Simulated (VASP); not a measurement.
These are G0W0 on PBE orbitals, VASP's PBE PAW potentials (set 64) (plane waves; VASP 6.6.1) values and carry that method's errors.

A VASP calculation is set up with these files.

**KPOINTS**
```
Automatic mesh
0
Gamma
4 4 4
0 0 0
```

File POSCAR:
```
SnSe
1
    0.0000000000     3.0104350000     3.0104350000
    3.0104350000     0.0000000000     3.0104350000
    3.0104350000     3.0104350000     0.0000000000
Sn Se
1 1
Direct
  0.0000000000   0.0000000000   0.0000000000
  0.5000000000   0.5000000000   0.5000000000
```

INCAR:
```
SYSTEM = SnSe
PREC = Normal; ENCUT = 500; LREAL = .FALSE.
LASPH = .TRUE.; NBANDS = 88
ALGO = EVGW0
ISMEAR = 0; SIGMA = 0.01
GGA = PE
LWAVE = .FALSE.; LCHARG = .FALSE.
NELMGW = 1; NOMEGA = 64; ENCUTGW = 170
NBANDSGW = 18; LSPECTRALGW = .TRUE.
```

POTCAR, in this order: Sn_d_GW Se_GW (PBE.64 set). Program: vasp_std. Read from the step before: WAVECAR, WAVEDER.

What VASP printed:

OUTCAR:
```
 ion  position               nearest neighbor table
   1  0.000  0.000  0.000-
   2  0.500  0.500  0.500-
  LATTYP: Found a face centered cubic cell.
 ALAT       =     6.0208700000
 Subroutine PRICEL returns:
 Original cell was already a primitive cell.
 Subroutine GETGRP returns: Found 48 space group operations
The static configuration has the point symmetry O_h .
The dynamic configuration has the point symmetry O_h .
 Subroutine INISYM returns: Found 48 space group operations
 Subroutine IBZKPT returns following result:
 Found      8 irreducible k-points:

 Following reciprocal coordinates:
            Coordinates               Weight
  0.000000  0.000000  0.000000      1.000000
  0.250000  0.000000  0.000000      8.000000
  0.500000  0.000000  0.000000      4.000000
  0.250000  0.250000  0.000000      6.000000
  0.500000  0.250000  0.000000     24.000000
 -0.250000  0.250000  0.000000     12.000000
  0.500000  0.500000  0.000000      3.000000
 -0.250000  0.500000  0.250000      6.000000
 Subroutine IBZKPT_HF returns following result:
...
```

OSZICAR:
```
energies w=
    0.000    0.000    0.244    0.000    0.487    0.000    0.729    0.000
    0.969    0.000    1.207    0.000    1.443    0.000    1.676    0.000
    1.905    0.000    2.132    0.000    2.356    0.000    2.576    0.000
    2.794    0.000    3.008    0.000    3.220    0.000    3.429    0.000
    3.636    0.000    3.842    0.000    4.046    0.000    4.249    0.000
    4.451    0.000    4.653    0.000    4.855    0.000    5.058    0.000
    5.262    0.000    5.468    0.000    5.677    0.000    5.888    0.000
    6.104    0.000    6.323    0.000    6.549    0.000    6.779    0.000
    7.018    0.000    7.265    0.000    7.520    0.000    7.787    0.000
    8.067    0.000    8.360    0.000    8.669    0.000    8.996    0.000
    9.345    0.000    9.718    0.000   10.119    0.000   10.552    0.000
   11.023    0.000   11.539    0.000   12.106    0.000   12.735    0.000
   13.438    0.000   14.229    0.000   15.129    0.000   16.163    0.000
   17.365    0.000   18.780    0.000   20.470    0.000   22.528    0.000
   25.086    0.000   28.349    0.000   32.654    0.000   38.586    0.000
   47.267    0.000   61.157    0.000   86.880    0.000  150.548    0.000
NQ=   1    0.0000    0.0000    0.0000,
 performed        125000 updates of chi_q(r,r)
NQ=   2    0.2500    0.0000    0.0000,
 performed        364000 updates of chi_q(r,r)
NQ=   3    0.5000    0.0000    0.0000,
 performed        546000 updates of chi_q(r,r)
NQ=   4    0.2500    0.2500    0.0000,
 performed        763000 updates of chi_q(r,r)
NQ=   5    0.5000    0.2500    0.0000,
 performed       1052000 updates of chi_q(r,r)
NQ=   6   -0.2500    0.2500    0.0000,
 performed       1310000 updates of chi_q(r,r)
NQ=   7    0.5000    0.5000    0.0000,
 performed       1479000 updates of chi_q(r,r)
NQ=   8   -0.2500    0.5000    0.2500,
 performed       1699000 updates of chi_q(r,r)
 resolving degeneracies of screened two electron integrals
```

File OUTCAR:
```


 k-point   1 :       0.0000    0.0000    0.0000
  band No.  KS-energies  QP-energies   sigma(KS)   V_xc(KS)     V^pw_x(r,r')   Z            occupation Imag(sigma)

      1     -17.2559     -19.2302     -20.6195     -17.5085     -27.0732       0.6346       2.0000       0.2762
      2     -17.2559     -19.2302     -20.6195     -17.5085     -27.0732       0.6346       2.0000       0.2762
      3     -17.2559     -19.2302     -20.6195     -17.5085     -27.0732       0.6346       2.0000       0.2762
      4     -17.2559     -19.2302     -20.6195     -17.5085     -27.0732       0.6346       2.0000       0.2762
      5     -17.2559     -19.2302     -20.6195     -17.5085     -27.0732       0.6346       2.0000       0.2762
      6      -9.5285      -9.4688     -11.8982     -11.9989     -19.4064       0.5927       2.0000       1.2153
      7      -0.7109      -0.8174     -11.9810     -11.8317     -14.2551       0.7135       2.0000       0.2833
      8       2.1576       1.9401     -11.9510     -11.6408     -14.1571       0.7013       2.0000       0.1218
      9       2.1576       1.9401     -11.9510     -11.6408     -14.1571       0.7013       2.0000       0.1218
     10       2.1576       1.9401     -11.9510     -11.6408     -14.1571       0.7013       2.0000       0.1218
     11       8.6902       8.8347     -10.4631     -10.6684      -5.6039       0.7041       0.0000      -0.2248
     12       8.6902       8.8347     -10.4631     -10.6684      -5.6039       0.7041       0.0000      -0.2248
     13       8.6902       8.8347     -10.4631     -10.6684      -5.6039       0.7041       0.0000      -0.2248
     14      10.2438      10.1953      -8.6838      -8.6204      -4.0749       0.7637       0.0000      -0.2108
     15      10.2438      10.1953      -8.6838      -8.6204      -4.0749       0.7637       0.0000      -0.2108
     16      10.2438      10.1953      -8.6838      -8.6204      -4.0749       0.7637       0.0000      -0.2108
     17      12.5222      12.5636      -9.7811      -9.8374      -4.8005       0.7359       0.0000      -0.3348
     18      12.5222      12.5636      -9.7811      -9.8374      -4.8005       0.7359       0.0000      -0.3348

 k-point   2 :       0.2500    0.0000    0.0000
  band No.  KS-energies  QP-energies   sigma(KS)   V_xc(KS)     V^pw_x(r,r')   Z            occupation Imag(sigma)

      1     -17.2595     -19.2447     -20.6282     -17.5084     -27.0947       0.6363       2.0000       0.2926
      2     -17.2595     -19.2447     -20.6282     -17.5084     -27.0947       0.6363       2.0000       0.2926
      3     -17.2550     -19.2251     -20.6115     -17.5035     -27.0521       0.6339       2.0000       0.2697
      4     -17.2497     -19.2303     -20.6255     -17.5144     -27.0703       0.6366       2.0000       0.2714
      5     -17.2497     -19.2303     -20.6255     -17.5144     -27.0703       0.6366       2.0000       0.2714
      6      -9.1302      -9.0834     -12.1510     -12.2285     -19.4628       0.6031       2.0000       1.1400
      7      -2.3626      -2.5510     -11.4818     -11.2035     -15.0785       0.6770       2.0000       0.4614
      8       2.2426       2.0166     -11.9544     -11.6337     -14.0710       0.7050       2.0000       0.1214
      9       2.2426       2.0166     -11.9544     -11.6337     -14.0710       0.7050       2.0000       0.1214
     10       3.3676       3.2460     -11.5640     -11.3975     -12.2662       0.7302       2.0000       0.0711
     11       6.5148       6.6000     -10.2290     -10.3444      -6.6152       0.7375       0.0000      -0.1003
     12       6.8176       6.9057     -10.0648     -10.1854      -6.1714       0.7307       0.0000      -0.1185
     13       6.8176       6.9057     -10.0648     -10.1854      -6.1714       0.7307       0.0000      -0.1185
     14      10.5181      10.4361      -8.4252      -8.3148      -3.5952       0.7429       0.0000      -0.2178
     15      11.5693      11.5426      -8.8725      -8.8370      -3.9057       0.7513       0.0000      -0.2754
     16      11.5693      11.5426      -8.8725      -8.8370      -3.9057       0.7513       0.0000      -0.2754
     17      15.6815      15.7691     -10.1467     -10.2632      -4.2010       0.7522       0.0000      -0.7807
     18      15.6815      15.7691     -10.1467     -10.2632      -4.2010       0.7522       0.0000      -0.7807

 k-point   3 :       0.5000    0.0000    0.0000
  band No.  KS-energies  QP-energies   sigma(KS)   V_xc(KS)     V^pw_x(r,r')   Z            occupation Imag(sigma)

      1     -17.2635     -19.2531     -20.6278     -17.5030     -27.0946       0.6367       2.0000       0.3033
      2     -17.2635     -19.2531     -20.6278     -17.5030     -27.0946       0.6367       2.0000       0.3033
      3     -17.2538     -19.2257     -20.6125     -17.5038     -27.0532       0.6343       2.0000       0.2721
      4     -17.2433     -19.2337     -20.6362     -17.5228     -27.0773       0.6393       2.0000       0.2701
      5     -17.2433     -19.2337     -20.6362     -17.5228     -27.0773       0.6393       2.0000       0.2701
      6      -8.6099      -8.5579     -12.5535     -12.6391     -19.6398       0.6077       2.0000       1.0175
      7      -3.6701      -3.8902     -10.9102     -10.5762     -15.2736       0.6590       2.0000       0.6878
      8       2.3987       2.1658     -12.0481     -11.7188     -14.1446       0.7074       2.0000       0.1196
      9       2.3987       2.1658     -12.0481     -11.7188     -14.1446       0.7074       2.0000       0.1196
     10       4.3613       4.2856      -9.4881      -9.3873      -8.8534       0.7514       2.0000       0.0297
     11       4.9290       4.9604     -11.9812     -12.0238      -9.6587       0.7388       0.0000      -0.0519
     12       5.6334       5.6885      -9.8435      -9.9178      -6.3604       0.7419       0.0000      -0.0934
     13       5.6334       5.6885      -9.8435      -9.9178      -6.3604       0.7419       0.0000      -0.0934
     14      12.5935      12.4935      -8.8670      -8.7284      -3.4536       0.7219       0.0000      -0.3574
     15      14.4740      14.5784      -9.0685      -9.2107      -3.5135       0.7341       0.0000      -0.4949
     16      14.5743      14.6502      -9.2079      -9.3115      -3.7185       0.7320       0.0000      -0.4117
     17      14.5743      14.6502      -9.2079      -9.3115      -3.7185       0.7320       0.0000      -0.4117
     18      15.5318      15.4329      -9.0696      -8.9347      -3.1361       0.7326       0.0000      -0.6281

 k-point   4 :       0.2500    0.2500    0.0000
  band No.  KS-energies  QP-energies   sigma(KS)   V_xc(KS)     V^pw_x(r,r')   Z            occupation Imag(sigma)

      1     -17.2670     -19.2457     -20.6120     -17.4987     -27.1009       0.6355       2.0000       0.3101
      2     -17.2595     -19.2225     -20.6029     -17.4976     -27.0460       0.6322       2.0000       0.2705
      3     -17.2517     -19.2498     -20.6425     -17.5218     -27.1127       0.6403       2.0000       0.2877
      4     -17.2477     -19.2263     -20.6235     -17.5141     -27.0604       0.6363       2.0000       0.2670
      5     -17.2477     -19.2263     -20.6235     -17.5141     -27.0604       0.6363       2.0000       0.2670
      6      -8.9986      -8.9589     -12.2531     -12.3186     -19.4913       0.6071       2.0000       1.1060
      7      -2.0714      -2.2706     -11.5850     -11.2986     -14.9227       0.6956       2.0000       0.4353
      8       1.3667       1.1248     -11.5023     -11.1547     -13.9649       0.6957       2.0000       0.1603
      9       1.3667       1.1248     -11.5023     -11.1547     -13.9649       0.6957       2.0000       0.1603
     10       2.6763       2.4718     -11.3613     -11.0813     -12.5463       0.7302       2.0000       0.1068
     11       6.4767       6.6219     -10.7530     -10.9503      -7.2489       0.7360       0.0000      -0.1191
     12       8.3105       8.1748      -8.1555      -7.9762      -3.9180       0.7566       0.0000      -0.1275
     13       8.8288       8.9732     -10.6026     -10.8080      -5.8366       0.7033       0.0000      -0.2227
     14       8.8288       8.9732     -10.6026     -10.8080      -5.8366       0.7033       0.0000      -0.2227
     15      13.3121      13.3628      -9.8865      -9.9562      -4.7087       0.7292       0.0000      -0.3851
     16      13.4945      13.5168      -9.2021      -9.2319      -3.7597       0.7492       0.0000      -0.4420
     17      13.4945      13.5168      -9.2021      -9.2319      -3.7597       0.7492       0.0000      -0.4420
     18      14.1688      14.2383      -9.2009      -9.2937      -3.7456       0.7495       0.0000      -0.4595

 k-point   5 :       0.5000    0.2500    0.0000
  band No.  KS-energies  QP-energies   sigma(KS)   V_xc(KS)     V^pw_x(r,r')   Z            occupation Imag(sigma)

      1     -17.2723     -19.2418     -20.5916     -17.4891     -27.0923       0.6348       2.0000       0.3158
      2     -17.2554     -19.2391     -20.6247     -17.5089     -27.0795       0.6367       2.0000       0.2835
      3     -17.2554     -19.2391     -20.6247     -17.5089     -27.0795       0.6367       2.0000       0.2835
      4     -17.2448     -19.2300     -20.6276     -17.5177     -27.0644       0.6383       2.0000       0.2674
      5     -17.2418     -19.2331     -20.6356     -17.5236     -27.0733       0.6399       2.0000       0.2672
      6      -8.4833      -8.4486     -12.6853     -12.7419     -19.6780       0.6139       2.0000       0.9941
      7      -2.9517      -3.1956     -11.1070     -10.7446     -15.0051       0.6731       2.0000       0.5635
      8       0.3510       0.0806     -10.8652     -10.4821     -13.6292       0.7058       2.0000       0.2641
      9       1.3608       1.1140     -11.4394     -11.0859     -13.8336       0.6981       2.0000       0.1657
     10       2.2062       2.0031     -11.2119     -10.9298     -12.5418       0.7200       2.0000       0.1137
     11       7.0688       7.1752     -10.3506     -10.4963      -6.5608       0.7300       0.0000      -0.1187
     12       7.6357       7.7625     -10.5876     -10.7631      -6.4760       0.7223       0.0000      -0.1611
     13       8.6441       8.8146     -10.9338     -11.1651      -6.4327       0.7374       0.0000      -0.2412
     14       9.7787       9.7582      -8.8981      -8.8707      -4.1577       0.7460       0.0000      -0.2243
     15      14.2525      14.2217      -8.8914      -8.8491      -3.2723       0.7276       0.0000      -0.4744
     16      15.0503      15.0558      -9.0313      -9.0389      -3.3774       0.7301       0.0000      -0.4707
     17      15.7637      15.8020      -9.1614      -9.2135      -3.3879       0.7365       0.0000      -0.5649
...
```
(Selected blocks of OUTCAR.)

The mesh is coarse and the basis finite, so the quasiparticle values are not converged.

The structure comes from a computed database's SnSe entry (Fm-3m); how it stands against other phases isn't given here. The cell was not relaxed at this level. The k-mesh is coarse (spacing up to 0.45 per Å, 2π included), so the numbers may not be converged in it.
